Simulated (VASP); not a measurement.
Data:

```yaml
crystal:
  lattice:
    - [4.14964, 0.00000, 0.00000]
    - [-2.07482, 3.59369, 0.00000]
    - [0.00000, 0.00000, 6.80462]
  atoms:
    - { symbol: In, position: [0.66667, 0.33333, 0.50010] }
    - { symbol: In, position: [0.33333, 0.66667, 0.00010] }
    - { symbol: P, position: [0.66667, 0.33333, 0.87490] }
    - { symbol: P, position: [0.33333, 0.66667, 0.37490] }
```

These are PBEsol GGA, VASP's PBE PAW potentials (set 64) (plane waves; VASP 6.6.1) values and carry that method's errors. Settings: 400 eV cut-off, 7×7×4 Γ-centred mesh, tetrahedra with Blöchl corrections, potentials In_d P.

The cores are frozen, which limits the accuracy of field gradients.

Q: Give the principal components of the electric field gradient (V/Å²) and the asymmetry η at each nucleus.

A: 
| atom | Vxx | Vyy | Vzz | η |
|---|---|---|---|---|
| In1 | -1.95 | -1.95 | 3.90 | 0.00 |
| In2 | -1.95 | -1.95 | 3.90 | 0.00 |
| P3 | -1.5 | -1.5 | 3.0 | 0.00 |
| P4 | -1.5 | -1.5 | 3.0 | 0.00 |

The structure comes from a computed database's InP entry (P6_3mc); how it stands against other phases isn't given here. It was relaxed first.
